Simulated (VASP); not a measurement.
# LiF (Griceite): structure and properties in VASP, part 2 of 6

Wanted: the relaxed cell of LiF (Griceite) and its properties. The start is a cell from a database of measured crystal structures.

VASP 6.6.1; r2SCAN with rVV10; plane waves and PAW (Li_sv, F).

So far, gap on the k-mesh (eV): step 2 (relaxing cell and atoms (r2SCAN + rVV10)) 10.7.

### Step 3. Second relaxation

A relaxation keeps the plane waves of the cell it began with, so it is repeated from the new cell, on a basis made for it.

INCAR

```
SYSTEM = LiF
PREC = Accurate
ENCUT = 650
EDIFF = 1E-06
NELM = 100
ISMEAR = 0
SIGMA = 0.05
LREAL = .FALSE.
ALGO = Normal
METAGGA = R2SCAN
LUSE_VDW = .TRUE.
IVDW_NL = 2
BPARAM = 11.95
CPARAM = 0.0093
LASPH = .TRUE.
NBANDS = 11
LORBIT = 11
LWAVE = .FALSE.
LCHARG = .FALSE.
KPAR = 2
IBRION = 2
NSW = 60
ISIF = 3
EDIFFG = -0.01
```

POSCAR

```
LiF
1.0
    0.0000000000      1.9788950195      1.9788950195
    1.9788950195      0.0000000000      1.9788950195
    1.9788950195      1.9788950195      0.0000000000
Li F
1 1
Direct
    0.0000000000      0.0000000000      0.0000000000
    0.5000000000      0.5000000000      0.5000000000
```

KPOINTS

```
Automatic mesh
0
Gamma
10 10 10
0 0 0
```

Potentials, in the order of the species: Li_sv and F (PBE family, release 64).

Started as:

```
> mpirun -np 2 vasp_std
```

Log:

```text
[banner, memory and clock lines left out]
running    2 mpi-ranks, on    1 nodes
 distrk:  each k-point on    1 cores,    2 groups
 distr:  one band on    1 cores,    1 groups

 POSCAR found type information on POSCAR LiF
 POSCAR found :  2 types and       2 ions
 [... a notice as in an earlier step ...]

 [... a notice as in an earlier step ...]

 LDA part: xc-table for (None), standard interpolation
 POSCAR, INCAR and KPOINTS ok, starting setup
 FFT: planning ... GRIDC
 FFT: planning ... GRID_SOFT
 FFT: planning ... GRID
 WAVECAR not read
 entering main loop
       N       E                     dE             d eps       ncg     rms          rms(c)
Total rVV10 correction in eV:      0.2908349    10.0006423
Total rVV10 correction in eV:      0.2908349    10.0006423
DAV:   1     0.339978288940E+02    0.33998E+02   -0.64148E+03  1074   0.112E+03
DAV:   2    -0.132541559950E+02   -0.47252E+02   -0.46483E+02  1178   0.223E+02
DAV:   3    -0.146330014454E+02   -0.13788E+01   -0.13718E+01  1405   0.336E+01
DAV:   4    -0.146488669417E+02   -0.15865E-01   -0.15864E-01  1329   0.376E+00
DAV:   5    -0.146489747003E+02   -0.10776E-03   -0.10776E-03  1455   0.230E-01    0.381E+00
Total rVV10 correction in eV:      0.3047014    10.0006424
Total rVV10 correction in eV:      0.3047014    10.0006424
DAV:   6    -0.115934577333E+02    0.30555E+01   -0.67782E-01  1055   0.674E+00    0.153E+00
Total rVV10 correction in eV:      0.3164587    10.0006424
Total rVV10 correction in eV:      0.3164587    10.0006424
DAV:   7    -0.115883210022E+02    0.51367E-02   -0.49424E-01  1220   0.539E+00    0.120E+00
Total rVV10 correction in eV:      0.3142000    10.0006424
Total rVV10 correction in eV:      0.3142000    10.0006424
DAV:   8    -0.117267804603E+02   -0.13846E+00   -0.11045E+00  1103   0.780E+00    0.264E+00
Total rVV10 correction in eV:      0.3218379    10.0006424
Total rVV10 correction in eV:      0.3218379    10.0006424
DAV:   9    -0.115866253035E+02    0.14016E+00   -0.73870E-01  1097   0.606E+00    0.106E-01
Total rVV10 correction in eV:      0.3216350    10.0006424
Total rVV10 correction in eV:      0.3216350    10.0006424
DAV:  10    -0.115860773465E+02    0.54796E-03   -0.66864E-03  1251   0.957E-01    0.123E-01
Total rVV10 correction in eV:      0.3219423    10.0006424
Total rVV10 correction in eV:      0.3219423    10.0006424
DAV:  11    -0.115860446478E+02    0.32699E-04   -0.10734E-04  1263   0.114E-01    0.795E-02
Total rVV10 correction in eV:      0.3217298    10.0006424
Total rVV10 correction in eV:      0.3217298    10.0006424
DAV:  12    -0.115859298222E+02    0.11483E-03   -0.71238E-04  1208   0.194E-01    0.515E-03
Total rVV10 correction in eV:      0.3217593    10.0006424
Total rVV10 correction in eV:      0.3217593    10.0006424
DAV:  13    -0.115859286254E+02    0.11968E-05   -0.66328E-06  1331   0.281E-02    0.148E-03
Total rVV10 correction in eV:      0.3217657    10.0006424
Total rVV10 correction in eV:      0.3217657    10.0006424
DAV:  14    -0.115859285219E+02    0.10356E-06   -0.11374E-07   763   0.381E-03
Total rVV10 correction in eV:      0.3217700    10.0006424
Total rVV10 correction in eV:      0.3217700    10.0006424
Total rVV10 correction in eV:      0.3217671    10.0006424
Total rVV10 correction in eV:      0.3217671    10.0006424
   1 F= -.11585929E+02 E0= -.11585929E+02  d E =-.115859E+02
 curvature:   0.00 expect dE= 0.000E+00 dE for cont linesearch  0.000E+00
 trial: gam= 0.00000 g(F)=  0.291E-61 g(S)=  0.666E-06 ort = 0.000E+00 (trialstep = 0.100E+01)
 search vector abs. value=  0.666E-06
 reached required accuracy - stopping structural energy minimisation
```

The job ended after 19 s (2 MPI ranks of Intel Xeon 6975P-C (Granite Rapids), shared host; peak memory 0.39 GiB; 37 s of CPU time).

OUTCAR, selected parts (step 3):

```text
  LATTYP: Found a face centered cubic cell.
 ALAT       =     3.9577900390

The static configuration has the point symmetry O_h .

 Found     47 irreducible k-points:

   ENCUT  =  650.0 eV  47.77 Ry    6.91 a.u.   5.82  5.82  5.82*2*pi/ulx,y,z

   NELECT =      10.0000    total number of electrons

 E-fermi :  -1.1046

 k-point     1 :       0.0000    0.0000    0.0000
  band No.  band energies     occupation
      1     -43.2354      2.00000
      2     -22.5670      2.00000
      3      -1.3242      2.00000
      4      -1.3242      2.00000
      5      -1.3242      2.00000
      6       9.4044      0.00000
      7      24.6415      0.00000
      8      24.6415      0.00000
      9      24.6415      0.00000
     10      25.4530      0.00000
    ...

 k-point     2 :       0.1000    0.0000    0.0000
  band No.  band energies     occupation
      1     -43.2287      2.00000
      2     -22.5269      2.00000
      3      -1.6216      2.00000
      4      -1.3506      2.00000
      5      -1.3506      2.00000
      6       9.6852      0.00000
      7      21.7795      0.00000
      8      23.6219      0.00000
      9      23.6222      0.00000
     10      26.1119      0.00000
    ...

  Total       -0.0030336     -0.0030336     -0.0030336      0.0000000      0.0000000      0.0000000
  in kB       -0.3135936     -0.3135936     -0.3135936      0.0000000      0.0000000      0.0000000
  external PRESSURE =      -0.3135936 kB  Pullay stress =       0.0000000 kB

  energy-cutoff  :      650.00
  volume of cell :       15.50
      direct lattice vectors                 reciprocal lattice vectors
     0.000000000  1.978895019  1.978895019    -0.252666258  0.252666258  0.252666258
     1.978895019  0.000000000  1.978895019     0.252666258 -0.252666258  0.252666258
     1.978895019  1.978895019  0.000000000     0.252666258  0.252666258 -0.252666258

 POSITION                                       TOTAL-FORCE (eV/Angst)
 -----------------------------------------------------------------------------------
      0.00000      0.00000      0.00000         0.000000      0.000000     -0.000000
      1.97890      1.97890      1.97890        -0.000000     -0.000000      0.000000
 -----------------------------------------------------------------------------------
    total drift:                               -0.000000     -0.000000      0.000000

  FREE ENERGIE OF THE ION-ELECTRON SYSTEM (eV)
  ---------------------------------------------------
  free  energy   TOTEN  =       -11.5859285219 eV

  energy  without entropy=      -11.5859285219  energy(sigma->0) =      -11.58592852

 total charge
# of ion       s       p       d       tot
------------------------------------------
    1        2.016   0.017   0.000   2.032
    2        1.727   4.447   0.000   6.175
--------------------------------------------------
tot          3.743   4.464   0.000   8.207

[... 5 parts as in an earlier step ...]

[... 6 further parts left out ...]
```

CONTCAR:

```
LiF
   1.00000000000000
     0.0000000000000000    1.9788950194999999    1.9788950194999999
     1.9788950194999999    0.0000000000000000    1.9788950194999999
     1.9788950194999999    1.9788950194999999    0.0000000000000000
  Li              F
     1     1
Direct
     0.0000000000000000    0.0000000000000000    0.0000000000000000
     0.5000000000000000    0.5000000000000000    0.5000000000000000
```

Little changed from the start: no atom moved by 0.005 Å and no cell edge by 0.1 %.

This step gave:

```
pressure                        : -0.03136 GPa
SCF cycles over all ionic steps : 14
```

It ends with forces that vanish by symmetry and a pressure of -0.03 GPa. The volume moved by under 0.01 %: the run met its threshold at the first step.

### Step 4. Density, ELF and potential (r2SCAN + rVV10)

The relaxed cell gets a fresh self-consistent run, on a basis set for its own volume, to fix the density and to check the remaining stress.

INCAR, as its differences from that of step 3:

```diff
@@ -18,7 +18,5 @@
 LWAVE = .FALSE.
-LCHARG = .FALSE.
-KPAR = 2
-IBRION = 2
-NSW = 60
-ISIF = 3
-EDIFFG = -0.01
+LCHARG = .TRUE.
+ISIF = 2
+LELF = .TRUE.
+LVHAR = .TRUE.
```

POSCAR is that of step 3.

KPOINTS is that of step 3.

Started as:

```
> mpirun -np 2 vasp_std
```

Log:

```text
[banner, memory and clock lines left out]
running    2 mpi-ranks, on    1 nodes
 distrk:  each k-point on    2 cores,    1 groups
 distr:  one band on    1 cores,    2 groups

 POSCAR found type information on POSCAR LiF
 POSCAR found :  2 types and       2 ions
 [... a notice as in an earlier step ...]

 [... a notice as in an earlier step ...]

 LDA part: xc-table for (None), standard interpolation
|                                                                             |
|           W    W    AA    RRRRR   N    N  II  N    N   GGGG   !!!           |
|           W    W   A  A   R    R  NN   N  II  NN   N  G    G  !!!           |
|           W    W  A    A  R    R  N N  N  II  N N  N  G       !!!           |
|           W WW W  AAAAAA  RRRRR   N  N N  II  N  N N  G  GGG   !            |
|           WW  WW  A    A  R   R   N   NN  II  N   NN  G    G                |
|           W    W  A    A  R    R  N    N  II  N    N   GGGG   !!!           |
|                                                                             |
|     The number of bands has been changed from the values supplied in        |
|     The orbitals not found in the WAVECAR file will be initialized with     |
|     random numbers, which is usually adequate. For correlated               |
|     calculations, however, you should redo the groundstate calculation.     |
|     I found NBANDS = 11. Now, NBANDS = 12.                                  |
|                                                                             |

 POSCAR, INCAR and KPOINTS ok, starting setup
 FFT: planning ... GRIDC
 FFT: planning ... GRID_SOFT
 FFT: planning ... GRID
 WAVECAR not read
 entering main loop
       N       E                     dE             d eps       ncg     rms          rms(c)
Total rVV10 correction in eV:      0.2908349    10.0006423
DAV:   1     0.368067965831E+02    0.36807E+02   -0.62565E+03  1152   0.103E+03
DAV:   2    -0.132084532432E+02   -0.50015E+02   -0.48928E+02  1348   0.218E+02
DAV:   3    -0.146320761393E+02   -0.14236E+01   -0.14192E+01  1548   0.329E+01
DAV:   4    -0.146487984344E+02   -0.16722E-01   -0.16720E-01  1336   0.349E+00
DAV:   5    -0.146489735239E+02   -0.17509E-03   -0.17509E-03  1560   0.289E-01    0.381E+00
Total rVV10 correction in eV:      0.3047014    10.0006424
DAV:   6    -0.115933303553E+02    0.30556E+01   -0.63836E-01  1156   0.617E+00    0.153E+00
Total rVV10 correction in eV:      0.3164801    10.0006424
DAV:   7    -0.115887553102E+02    0.45750E-02   -0.48542E-01  1340   0.501E+00    0.121E+00
Total rVV10 correction in eV:      0.3139779    10.0006424
DAV:   8    -0.117398552435E+02   -0.15110E+00   -0.11543E+00  1188   0.743E+00    0.277E+00
Total rVV10 correction in eV:      0.3218314    10.0006424
DAV:   9    -0.115866421536E+02    0.15321E+00   -0.77411E-01  1172   0.579E+00    0.101E-01
Total rVV10 correction in eV:      0.3216098    10.0006424
DAV:  10    -0.115860658229E+02    0.57633E-03   -0.74285E-03  1288   0.931E-01    0.123E-01
Total rVV10 correction in eV:      0.3219461    10.0006424
DAV:  11    -0.115860543352E+02    0.11488E-04   -0.85764E-05  1344   0.999E-02    0.830E-02
Total rVV10 correction in eV:      0.3217292    10.0006424
DAV:  12    -0.115859299022E+02    0.12443E-03   -0.75344E-04  1252   0.186E-01    0.581E-03
Total rVV10 correction in eV:      0.3217601    10.0006424
DAV:  13    -0.115859286154E+02    0.12868E-05   -0.71755E-06  1384   0.267E-02    0.165E-03
Total rVV10 correction in eV:      0.3217653    10.0006424
DAV:  14    -0.115859285264E+02    0.88960E-07   -0.13510E-07   748   0.382E-03
Total rVV10 correction in eV:      0.3217700    10.0006424
Total rVV10 correction in eV:      0.3217672    10.0006424
   1 F= -.11585929E+02 E0= -.11585929E+02  d E =-.472339E-26
```

Elapsed: 14 s, on 2 MPI ranks; peak memory 0.33 GiB; 26 s of CPU time.

Parts of OUTCAR (step 4):

```text
The static configuration has the point symmetry O_h .

 Found     47 irreducible k-points:

   k-points           NKPTS =     47   k-points in BZ     NKDIM =     47   number of bands    NBANDS=     12

   NELECT =      10.0000    total number of electrons

 E-fermi :  -0.9650

 k-point     1 :       0.0000    0.0000    0.0000
  band No.  band energies     occupation
      1     -43.2354      2.00000
      2     -22.5670      2.00000
      3      -1.3242      2.00000
      4      -1.3242      2.00000
      5      -1.3242      2.00000
      6       9.4043      0.00000
      7      24.6415      0.00000
      8      24.6415      0.00000
      9      24.6415      0.00000
     10      25.4530      0.00000
    ...

 k-point     2 :       0.1000    0.0000    0.0000
  band No.  band energies     occupation
      1     -43.2286      2.00000
      2     -22.5269      2.00000
      3      -1.6216      2.00000
      4      -1.3506      2.00000
      5      -1.3506      2.00000
      6       9.6852      0.00000
      7      21.7795      0.00000
      8      23.6219      0.00000
      9      23.6222      0.00000
     10      26.1119      0.00000
    ...

  Total       -0.0029935     -0.0029935     -0.0029935      0.0000000     -0.0000000     -0.0000000
  in kB       -0.3094479     -0.3094479     -0.3094479      0.0000000     -0.0000000     -0.0000000
  external PRESSURE =      -0.3094479 kB  Pullay stress =       0.0000000 kB

  FREE ENERGIE OF THE ION-ELECTRON SYSTEM (eV)
  ---------------------------------------------------
  free  energy   TOTEN  =       -11.5859285264 eV

  energy  without entropy=      -11.5859285264  energy(sigma->0) =      -11.58592853

[... 11 parts as in an earlier step ...]

[... 3 further parts left out ...]
```

This step gave:

```
SCF cycles   : 14
bands        : 12
Fermi energy : -0.965 eV
pressure     : -0.03094 GPa
```

Valence electrons inside each PAW sphere by angular momentum. Sphere charges, by row:

```
atom  s (e)  p (e)  d (e)  tot (e)
 Li1  2.016  0.017      0    2.032
  F2  1.727  4.447      0    6.175
```

ELF in the ac plane of the conventional cell at fractional y = 0.000, with atoms of Li and F within 0.2 Å of it. It is the smooth field of the valence electrons, not physical close to the nuclei.

Ten even steps from '_' (0.02) to '@' (0.95), each cell a mean:
```
@@**__::##%%####%%%%++__::%%
--..__..++##%%%%%%##--____::
________::++####**==..______
++==::____..::::..____..--++
%%##**::______..______==##%%
##%%##==__..**##==__..**%%%%
**##%%++__--@@@@##..::##%%##
##%%%%++__::%%@@**__::##%%##
%%%%##--____::--..__..++##%%
##**==..______________::++##
::..____..--++++==::____..::
..______==##%%%%##**::______
##==__..**%%%%##%%##==__..**
@@##..::##%%##**##%%++__--@@
```
Columns run along a (4.0 Å), rows up along c (4.0 Å), edges of the conventional cell, whose origin can differ from the input's. Atoms in or near the plane, at fractional coordinates: Li at (0.00, 0.00), Li at (0.50, 0.50), F at (0.50, 0.00), F at (0.00, 0.50).

Electrostatic potential energy in the ac plane of the conventional cell at fractional y = 0.000, with atoms of Li and F within 0.2 Å of it. With pseudopotentials it is smooth inside the atoms' cores, unlike the true potential.

Ten even steps from '0' (-51 eV) to '9' (6 eV), each cell a mean:
```
14899500289973
68999854799987
99999999999999
99999999999999
78999988899998
14899843689972
01799610389940
02899731489950
47999876899985
99999999999999
99999999999999
88999987899998
36899721489984
03899400179961
```
Columns run along a (4.0 Å; values clipped at the 3rd and 97th percentile), rows up along c (4.0 Å), edges of the conventional cell, whose origin can differ from the input's. Atoms in or near the plane, at fractional coordinates: Li at (0.00, 0.00), Li at (0.50, 0.50), F at (0.50, 0.00), F at (0.00, 0.50).

Valence density in the ac plane of the conventional cell at fractional y = 0.000, with atoms of Li and F within 0.2 Å of it. It is the smooth field of the valence electrons, not physical close to the nuclei.

Ten even steps from '0' (0 e/Å³) to '9' (13 e/Å³), each cell a mean:
```
41000267410003
00000022100000
00000000000000
00000000000000
10000000000001
53000012100014
95100046200027
74100034100026
21000000000002
00000000000000
00000000000000
00000011000000
21000145300001
62000279510004
```
Columns run along a (4.0 Å), rows up along c (4.0 Å), edges of the conventional cell, whose origin can differ from the input's. Atoms in or near the plane, at fractional coordinates: Li at (0.00, 0.00), Li at (0.50, 0.50), F at (0.50, 0.00), F at (0.00, 0.50).

In this run the pressure is -0.03 GPa, small enough to go on.

(Part 2 of 6 ends here.)

[Lines on the potential files, build, host, timing and source positions are cut from VASP's logs without a mark.]

[Logs are printed without paths, hosts, clocks, repeated set-up lines and the standing remarks that a program may print on its own settings, such as how far it seeks lower states.]

[Hosts, paths, dates, database ids (printed as entryN), source tags and the programs' standing remarks are cut or masked in the printed files.]

[A measured line is paired with the nearest computed mode of its activity, which favours agreement.]

[In band tables of VASP the shares of atoms and orbitals are scaled to a sum of 1 inside the atoms' spheres.]
